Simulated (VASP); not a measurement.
Here is the system:

```yaml
crystal:
  lattice:
    - [4.04210, 0.00000, 0.00000]
    - [0.00000, 4.04210, 0.00000]
    - [0.00000, 0.00000, 26.50234]
  atoms:
    - { symbol: Ca, position: [0.00000, 0.50000, 0.34089] }
    - { symbol: Ca, position: [0.50000, 0.00000, 0.44493] }
    - { symbol: Ca, position: [0.00000, 0.50000, 0.55507] }
    - { symbol: Ca, position: [0.50000, 0.00000, 0.65911] }
    - { symbol: S, position: [0.00000, 0.50000, 0.44643] }
    - { symbol: S, position: [0.50000, 0.00000, 0.33661] }
    - { symbol: S, position: [0.00000, 0.50000, 0.66339] }
    - { symbol: S, position: [0.50000, 0.00000, 0.55357] }
```

Calculation: PBE GGA, VASP's PBE PAW potentials (set 64) (plane waves; VASP). Settings: PREC = Normal, 400 eV cut-off, 5×5×1 Γ-centred mesh, Gaussian smearing of 0.050 eV, potentials Ca_sv S.

Task: What does the run give for the energy per atom (σ→0), band gap (on the k-mesh) with the smallest direct gap where there is one?

Result: 
- band gap (on the k-mesh) = 2.50 eV
- smallest direct gap (on the k-mesh) = 2.50 eV
- energy per atom (σ→0) = -489.6 kJ/mol of atoms

Total energies compare only between runs with the same potentials, cut-off and functional.

The cell is a thin slab with vacuum, built from CaS (rock salt): (100) face.
